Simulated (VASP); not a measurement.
# BiPS4 (P1) in VASP: single point with PBE

Aim: the single point of BiPS4 with PBE.

All numbers are computed with VASP 6.6.1; they aren't measurements. Logs are shortened: lines on timing, memory, paths and dates and some standing lists are left out, and cuts for length are marked.

## (1) The cell of the first run

The typed cell holds 6 atoms: a = 5.792 Å, b = 5.684 Å, c = 6.046 Å, α = 59.81°, β = 63.25°, γ = 88.69°.

## (2) Single point, PBE

The input, POSCAR:

```
BiPS4
1.0
    0.0666830000      5.7896600000      0.1519010000
    5.6828980000      0.0666830000     -0.0838240000
    2.9423060000      2.8058240000     -4.4746060000
S Bi P
4 1 1
Direct
    0.3575240000      0.4491100000      0.7436060000
    0.5751430000      0.0977900000      0.2552490000
    0.8678850000      0.8331250000      0.7432380000
    0.1748840000      0.6322120000      0.2619410000
    0.0001780000      0.9723060000      0.0241020000
    0.2545680000      0.7511540000      0.5054950000
```

The input, INCAR.step1:

```
SYSTEM = BiPS4
PREC = Accurate ; ENCUT = 400
EDIFF = 1E-6 ; ISMEAR = -5
SIGMA = 0.1 ; LREAL = .False.
LASPH = .True. ; NELM = 120
ALGO = Normal ; ISIF = 2
LWAVE = .False. ; LCHARG = .True.
GGA = PE ; NBANDS = 31
GGA_COMPAT = .False. ; NEDOS = 2001
LORBIT = 11
```

The input, KPOINTS.step1:

```
regular mesh
0
Gamma
  4 4 4
  0 0 0
```

The input, INCAR.step2:

```
SYSTEM = BiPS4
PREC = Accurate ; ENCUT = 400
EDIFF = 1E-6 ; ISMEAR = -5
SIGMA = 0.1 ; LREAL = .False.
LASPH = .True. ; NELM = 120
ALGO = Normal ; ISIF = 2
LWAVE = .False. ; LCHARG = .False.
GGA = PE ; LORBIT = 10
NBANDS = 31 ; NEDOS = 2001
ICHARG = 11 ; GGA_COMPAT = .False.
```

The input, KPOINTS.step2:

```
regular mesh
0
Gamma
  6 6 6
  0 0 0
```

Potentials or basis: VASP PAW PBE potentials, release 64 (S, Bi_d, P).

Started as:

```
cat potpaw_PBE.64/S/POTCAR potpaw_PBE.64/Bi_d/POTCAR potpaw_PBE.64/P/POTCAR > POTCAR
cp INCAR.step1 INCAR
cp KPOINTS.step1 KPOINTS
mpirun -np 1 vasp_std > vasp.out
cp INCAR.step2 INCAR
cp KPOINTS.step2 KPOINTS
mpirun -np 1 vasp_std > vasp.out
```

OUTCAR:

```text
SYSTEM = BiPS4
   PREC = Accurate
   ENCUT = 400
   EDIFF = 1E-6
   ISMEAR = -5
   LREAL = .False.
   LASPH = .True.
   NELM = 120
   ISIF = 2
   GGA = PE
   LORBIT = 10
   ICHARG = 11

 ion  position               nearest neighbor table
   1  0.358  0.449  0.744-   6 1.90   5 2.64
   2  0.575  0.098  0.255-   6 2.06   5 2.52
   3  0.868  0.833  0.743-   6 2.24   5 2.58
   4  0.175  0.632  0.262-   6 2.11   5 2.29
   5  0.000  0.972  0.024-   4 2.29   2 2.52   3 2.58   1 2.64
   6  0.255  0.751  0.505-   1 1.90   2 2.06   4 2.11   3 2.24

  LATTYP: Found a triclinic cell.
 ALAT       =     6.0458177091
 B/A-ratio  =     0.9401387246
 C/A-ratio  =     0.9580236269
 COS(alpha) =     0.0228511455
 COS(beta)  =     0.4500957763
 COS(gamma) =     0.5029412045

  Lattice vectors:

 A1 = (  -2.9423060000,  -2.8058240000,   4.4746060000)
 A2 = (  -5.6828980000,  -0.0666830000,   0.0838240000)
 A3 = (  -0.0666830000,  -5.7896600000,  -0.1519010000)

Analysis of symmetry for initial positions (statically):
=====================================================================
 Subroutine PRICEL returns:
 Original cell was already a primitive cell.

 Routine SETGRP: Setting up the symmetry group for a
 triclinic supercell.

 Subroutine GETGRP returns: Found  1 space group operations
 (whereof  1 operations were pure point group operations)
 out of a pool of  2 trial point group operations.

The static configuration has the point symmetry C_1 .

Analysis of symmetry for dynamics (positions and initial velocities):
=====================================================================
 Subroutine PRICEL returns:
 Original cell was already a primitive cell.

 Routine SETGRP: Setting up the symmetry group for a
 triclinic supercell.

 Subroutine GETGRP returns: Found  1 space group operations
 (whereof  1 operations were pure point group operations)
 out of a pool of  2 trial point group operations.

The dynamic configuration has the point symmetry C_1 .

 Subroutine INISYM returns: Found  1 space group operations
 (whereof  1 operations are pure point group operations),
 and found     1 'primitive' translations

----------------------------------------------------------------------------------------

                                     Primitive cell

  volume of cell :     148.1838

[... 111 lines left out ...]
   EMIN   =  10.00;   EMAX   =-10.00  energy-range for DOS
   EFERMI =   0.00;   METHOD = LEGACY
   ISMEAR =    -5;   SIGMA  =   0.10  broadening in eV -4-tet -1-fermi 0-gaus
   EFERMI_NEDOS =   21; number of points for ismear=-14 and -15
   IALGO  =     38    algorithm
   IMIX   =      4    mixing-type and parameters
     AMIX     =   0.40;   BMIX     =  1.00
     AMIX_MAG =   1.60;   BMIX_MAG =  1.00
  volume/ion in A,a.u.               =      24.70       166.67
  Fermi-wavevector in a.u.,A,eV,Ry     =   1.092175  2.063911 16.229649  1.192846
  Thomas-Fermi vector in A             =   2.228435
   LORBIT       =     10    0 simple, 1 ext, 2 COOP (PROOUT), +10 PAW based schemes
   GGA     = PE    functional components
   LHFCALC =     F    Hartree Fock is set to
   AEXX    =    0.0000 exact exchange contribution
   IVDW    =     0    specifies the selected vdW correction
   LEPSILON=     F    determine dielectric tensor
   LRPA    =     F    only Hartree local field effects (RPA)
 non-spin polarized calculation
 Fermi weights with tetrahedron method with Bloechl corrections
  energy-cutoff  :      400.00
  volume of cell :      148.18
 maximum number of plane-waves:      2711
 NGX is ok and might be reduce to    40

 number of electron      44.0000005 magnetization

 Free energy of the ion-electron system (eV)
  ---------------------------------------------------
  ext. energy  EPLUGINS =         0.00000000
  ---------------------------------------------------
  free energy    TOTEN  =       -25.04718953 eV

  energy without entropy =      -25.04718953  energy(sigma->0) =      -25.04718953

 E-fermi :   4.5959     XC(G=0):  -8.8709

 val. band max:        4.5795001977   @ k =   0.0000   0.3333   0.1667
 cond. band min:       5.2236836982   @ k =   0.0000   0.0000   0.5000
 fundamental gap:      0.6441835005
 Fermi energy:         4.5958604040

 k-point     1 :       0.0000    0.0000    0.0000
  band No.  band energies     occupation
      1     -18.9626      2.00000
      2     -18.8725      2.00000
      3     -18.8390      2.00000
      4     -18.8035      2.00000
      5     -18.7939      2.00000
      6     -12.1785      2.00000
[... 805 lines left out ...]
     30      10.5255      0.00000
     31      10.9801      0.00000

 [... further k-points ...]

------------------------ aborting loop because EDIFF is reached ----------------------------------------

  FORCE on cell =-STRESS in cart. coord.  units (eV):
  Direction    XX          YY          ZZ          XY          YZ          ZX
  --------------------------------------------------------------------------------------
  -------------------------------------------------------------------------------------
  Total       10.8668626     12.5138212      7.5824876     -4.3756469     -5.1943848      4.8986773
  in kB      117.4935218    135.3005907     81.9825556    -47.3098988    -56.1621683     52.9649517
  external PRESSURE =     111.5922227 kB  Pullay stress =       0.0000000 kB

 VOLUME and BASIS-vectors are now :
 -----------------------------------------------------------------------------
  energy-cutoff  :      400.00
  volume of cell :      148.18
      direct lattice vectors                 reciprocal lattice vectors
     0.066683000  5.789660000  0.151901000    -0.000426394  0.169938194  0.106280213
     5.682898000  0.066683000 -0.083824000     0.177702611 -0.005029694  0.113695602
     2.942306000  2.805824000 -4.474606000    -0.003343426  0.005863173 -0.222005323

 POSITION                                       TOTAL-FORCE (eV/Angst)
 -----------------------------------------------------------------------------------
      4.76400      4.18632     -3.31068        -0.270607      2.613622     -0.978358
      1.34510      4.05259     -1.06297         1.046052     -2.225037     -1.103394
      6.97927      7.16571     -3.26370        -1.743116      0.531148      1.317858
      4.37517      1.78964     -1.19851        -2.585783      3.635657     -2.232414
      5.59644      0.13349     -0.18932         1.612578     -2.339305      2.253634
      5.77303      2.94228     -2.28619         1.940875     -2.216085      0.742675
 -----------------------------------------------------------------------------------
    total drift:                               -0.000069      0.000844      0.000238

  FREE ENERGIE OF THE ION-ELECTRON SYSTEM (eV)
  ---------------------------------------------------
  free  energy   TOTEN  =       -25.0471895252 eV

  energy  without entropy=      -25.0471895252  energy(sigma->0) =      -25.04718953

 total charge

# of ion       s       p       d       tot
------------------------------------------
    1        1.367   2.442   0.000   3.809
    2        1.371   2.365   0.000   3.736
    3        1.374   2.298   0.000   3.672
    4        1.371   2.407   0.000   3.779
    5        1.646   1.236  10.008  12.890
    6        0.982   1.383   0.000   2.365
--------------------------------------------------
tot          8.111  12.132  10.008  30.250
```

OUTCAR.step1:

```text
SYSTEM = BiPS4
   PREC = Accurate
   ENCUT = 400
   EDIFF = 1E-6
   ISMEAR = -5
   LREAL = .False.
   LASPH = .True.
   NELM = 120
   ISIF = 2
   GGA = PE
   LORBIT = 11
[... 1064 lines left out ...]
  ---------------------------------------------------
  free  energy   TOTEN  =       -25.0464455303 eV

  energy  without entropy=      -25.0464455303  energy(sigma->0) =      -25.04644553

 total charge

# of ion       s       p       d       tot
------------------------------------------
    1        1.367   2.442   0.000   3.809
    2        1.371   2.365   0.000   3.736
    3        1.374   2.298   0.000   3.672
    4        1.371   2.407   0.000   3.779
    5        1.646   1.236  10.007  12.890
    6        0.982   1.383   0.000   2.365
--------------------------------------------------
tot          8.111  12.132  10.007  30.250
```

OSZICAR.step1:

```text
N       E                     dE             d eps       ncg     rms          rms(c)
DAV:   1     0.328754006940E+03    0.32875E+03   -0.16977E+04  2232   0.111E+03
DAV:   2     0.798001816138E+01   -0.32077E+03   -0.30655E+03  2613   0.292E+02
DAV:   3    -0.251908294281E+02   -0.33171E+02   -0.32557E+02  2877   0.106E+02
DAV:   4    -0.262739101651E+02   -0.10831E+01   -0.10793E+01  2761   0.224E+01
DAV:   5    -0.263198692431E+02   -0.45959E-01   -0.45950E-01  3470   0.422E+00    0.197E+01
DAV:   6    -0.251293311136E+02    0.11905E+01   -0.19703E+00  3220   0.829E+00    0.126E+01
DAV:   7    -0.250560073314E+02    0.73324E-01   -0.10517E+00  2733   0.456E+00    0.317E+00
DAV:   8    -0.250443540500E+02    0.11653E-01   -0.16089E-01  2648   0.248E+00    0.177E+00
DAV:   9    -0.250463457332E+02   -0.19917E-02   -0.16118E-02  2736   0.700E-01    0.538E-01
DAV:  10    -0.250462561952E+02    0.89538E-04   -0.18024E-03  3501   0.287E-01    0.396E-01
DAV:  11    -0.250464407480E+02   -0.18455E-03   -0.52267E-04  2718   0.159E-01    0.621E-02
DAV:  12    -0.250464379280E+02    0.28200E-05   -0.37992E-05  3078   0.381E-02    0.414E-02
DAV:  13    -0.250464446235E+02   -0.66954E-05   -0.23328E-05  2742   0.321E-02    0.143E-02
DAV:  14    -0.250464455303E+02   -0.90683E-06   -0.21584E-06  2251   0.928E-03
   1 F= -.25046446E+02 E0= -.25046446E+02  d E =0.000000E+00
```

It took 5.1 min on 1 thread of Intel Xeon 8481C, shared host; peak memory 0.43 GiB.

What came out:

* Valence electrons inside the program's atomic spheres: S 3.81, 3.74, 3.67, 3.78; Bi 12.89; P 2.37

Levels at points of the mesh, in eV from the valence-band top:
```tsv
k point	band 20	band 21	band 22	band 23	band 24	band 25
(0.00, 0.00, 0.00)	-1.85	-1.55	-0.63	1.08	1.81	2.37
(0.50, 0.00, 0.00)	-2.02	-1.70	-0.47	1.55	1.93	2.65
(0.00, 0.50, 0.00)	-1.72	-1.66	-0.43	1.57	1.88	2.48
(0.50, 0.50, 0.00)	-1.87	-1.39	-0.72	1.38	1.77	2.21
(0.00, 0.00, 0.50)	-1.83	-1.73	-0.99	0.64	1.39	1.74
(0.50, 0.00, 0.50)	-1.94	-1.58	-0.43	1.16	1.81	2.75
(0.00, 0.50, 0.50)	-2.25	-1.60	-0.21	1.48	1.92	2.31
(0.50, 0.50, 0.50)	-2.15	-1.35	-0.70	0.93	1.89	2.29
```

Caveat: spin-orbit coupling is left out, which moves the levels of the heavy elements.
